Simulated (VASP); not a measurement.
VASP runs on NbH (space group Cmme) share one base input (LDA (Ceperley-Alder, Perdew-Zunger), plane waves, VASP's LDA PAW potentials (set 64)) and change the settings named in each case.

File POSCAR:
```
NbH
1
    1.8542230000    -2.4046870000     0.0000000000
    1.8542230000     2.4046870000     0.0000000000
    0.0000000000     0.0000000000     4.8272900000
Nb H
2 2
Direct
  0.7500000000   0.2500000000   0.2688400000
  0.2500000000   0.7500000000   0.7311600000
  0.2500000000   0.2500000000   0.0000000000
  0.7500000000   0.7500000000   0.0000000000
```

KPOINTS:
```
Regular mesh
0
Gamma
  11 11 7
0 0 0
```

**INCAR**
```
! general
SYSTEM   =  NbH
PREC     =  Accurate
ENCUT    =  300
LREAL    =  .FALSE.
LASPH    =  .TRUE.

! electronic loop
EDIFF    =  1E-6
NELM     =  100
ALGO     =  Normal
LMAXMIX  =  4

! smearing
ISMEAR   =  0
SIGMA    =  0.136

! ions
ISIF     =  2

! output
LWAVE    =  .FALSE.
LCHARG   =  .FALSE.
```

POTCAR, in this order: Nb_sv H (LDA.64 set). Program: vasp_std.

```json
[
 {"change": "base run", "E(σ→0) (eV/atom)": "-7.5616", "pressure (GPa)": "-14.22", "largest force (eV/Å)": "0.039", "−TS (eV)": "-0.0091"},
 {"change": "GGA = PS, POTCAR Nb_sv H (PBE.64 set)", "E(σ→0) (eV/atom)": "-7.3140", "pressure (GPa)": "-11.35", "largest force (eV/Å)": "0.068", "−TS (eV)": "-0.0090"},
 {"change": "GGA_COMPAT = .FALSE., LNONCOLLINEAR = .TRUE., LSORBIT = .TRUE., MAGMOM = 0.0 0.0 0.0 0.0 0.0 0.0 0.0 0.0 0.0 0.0 0.0 0.0, program vasp_ncl", "E(σ→0) (eV/atom)": "-7.6066", "pressure (GPa)": "-14.23", "largest force (eV/Å)": "0.040", "−TS (eV)": "-0.0091"},
 {"change": "KPOINTS 3×3×2 Γ-centred mesh", "E(σ→0) (eV/atom)": "-7.5488", "pressure (GPa)": "-13.33", "largest force (eV/Å)": "0.068", "−TS (eV)": "-0.0096"}
]
```
 Energies of different potentials or functionals have different zeros.  At 300 eV the pressure can carry a Pulay error.

Left out are runs that ran out of time, are held back, or changed the cell or the kind of run, fixed moments of cells without a moment, rows past the twelfth, gaps on odd meshes, pressures of charged cells and columns that move by less than the noise.

The structure comes from a computed database's NbH entry (Cmme); how it stands against other phases isn't given here. The cell was not relaxed at this level, its lattice was scaled by up to 2.5 %.
